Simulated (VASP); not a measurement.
OSZICAR of a VASP run on Ga36HN35:

OSZICAR:
```
       N       E                     dE             d eps       ncg     rms          rms(c)
DAV:   1    -0.517583988278E+03   -0.51758E+03   -0.22198E+01   360   0.124E+01    0.946E+00
DAV:   2    -0.517737589142E+03   -0.15360E+00   -0.71024E-01   440   0.145E+00    0.648E+00
DAV:   3    -0.517686907014E+03    0.50682E-01   -0.19886E-02   408   0.375E-01    0.378E+00
DAV:   4    -0.517666528413E+03    0.20379E-01   -0.16759E-02   408   0.252E-01    0.213E+00
DAV:   5    -0.517660559060E+03    0.59694E-02   -0.42557E-03   432   0.129E-01    0.118E+00
DAV:   6    -0.517658336165E+03    0.22229E-02   -0.84503E-04   432   0.690E-02    0.659E-01
DAV:   7    -0.517657583676E+03    0.75249E-03   -0.36379E-04   416   0.469E-02    0.365E-01
DAV:   8    -0.517657341744E+03    0.24193E-03   -0.10610E-04   416   0.253E-02    0.203E-01
DAV:   9    -0.517657264815E+03    0.76929E-04   -0.36506E-05   320   0.146E-02    0.112E-01
DAV:  10    -0.517657243537E+03    0.21277E-04   -0.16195E-05   232   0.980E-03    0.608E-02
DAV:  11    -0.517657239341E+03    0.41968E-05   -0.65291E-06   216   0.511E-03
   1 F= -.51765724E+03 E0= -.51765724E+03  d E =-.119699E-17
```

Task: Which electronic solver shows in the log?

Result: It is blocked Davidson (ALGO = Normal, or the opening steps of other solvers). The INCAR had ALGO = Normal.

Task: Can the final energy be trusted as converged?

Result: Self-consistency was reached. It stopped with EDIFF = 1E-5, NELM = 50 (HSE06 screened hybrid, plane waves, VASP's PBE PAW potentials (set 64)).  The supercell is sampled at Γ alone, which is coarse: total energies, pressure and levels can be off, energies of defects by several tenths of an eV.

The cell is a supercell of wurtzite GaN with one nitrogen atom replaced by hydrogen, in the neutral state. The cell's shape comes from a PBE relaxation. The run is not spin-polarised, so no state with unpaired spins was tried.
